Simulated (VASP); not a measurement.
These are PBEsol GGA, VASP's PBE PAW potentials (set 64) (plane waves; VASP) values and carry that method's errors.

A VASP calculation is set up with these files.

**POSCAR**
```
Mn(HO)2
1
    2.8131440000    -1.6254130000     0.0000000000
    2.8131440000     1.6254130000     0.0000000000
   -0.0084910000     0.0000000000     4.5339620000
Mn H O
1 2 2
Direct
  0.9129000000   0.9129000000   0.0222600000
  0.5786900000   0.5786900000   0.4629000000
  0.2443400000   0.2443400000   0.5811300000
  0.5792600000   0.5792600000   0.2538700000
  0.2454100000   0.2454100000   0.7902300000
```

File KPOINTS:
```
kpoints
0
G
7 7 5
0 0 0
```

**INCAR**
```
ALGO  =  Normal   ! blocked Davidson
SYSTEM  =  Mn(HO)2
LWAVE  =  .False.
ISPIN  =  2
SIGMA  =  0.05   ! width (eV)
ISIF  =  2
LMAXMIX  =  4
LORBIT  =  11
NELM  =  100
LCHARG  =  .False.
GGA  =  PS   ! PBEsol
PREC  =  Accurate
LREAL  =  .False.   ! projection in real space or not
EDIFF  =  1E-6
ENCUT  =  400   ! plane-wave cut-off (eV)
ISMEAR  =  -1
LASPH  =  .True.   ! aspherical one-centre terms
```

POTCAR, in this order: Mn_pv H O (PBE.64 set). Program: vasp_std. The INCAR's line for the spin-polarised start is left out here.

At this cut-off the stress carries a Pulay error, which pulls relaxed volumes low. The run has a spin-polarised start. Other spin orders were not tried in this run.

Problem. What does the run give for the energy per atom (σ→0), cell moment, pressure, largest force?

Solution. 
```json
{
 "energy per atom (σ→0)": "-6.420 eV/atom",
 "cell_moment": "5.00 μB",
 "pressure": "2.86 GPa",
 "largest_force": "1.758 eV/Å"
}
```

### OSZICAR
```
...
DAV:   9    -0.320987815810E+02    0.19320E-01   -0.36243E-02  5982   0.199E+00    0.719E-01
DAV:  10    -0.321005095309E+02   -0.17279E-02   -0.13418E-02  5987   0.112E+00    0.248E-01
DAV:  11    -0.321009339811E+02   -0.42445E-03   -0.59657E-04  5901   0.236E-01    0.814E-02
DAV:  12    -0.321010482811E+02   -0.11430E-03   -0.11454E-04  5865   0.103E-01    0.400E-02
DAV:  13    -0.321010767769E+02   -0.28496E-04   -0.31942E-05  5910   0.453E-02    0.208E-02
DAV:  14    -0.321010781403E+02   -0.13634E-05   -0.36460E-06  5702   0.157E-02    0.599E-03
DAV:  15    -0.321010785491E+02   -0.40874E-06   -0.56355E-07  3748   0.543E-03
   1 F= -.32101079E+02 E0= -.32101019E+02  d E =-.119627E-03  mag=     5.0000
```

The structure comes from a computed database's MnH2O2 entry; how it stands against other phases isn't given here. The cell is that entry's with its lattice scaled by 0.98, which makes the volume 5.9 % smaller; neither cell nor atoms were relaxed in this run.
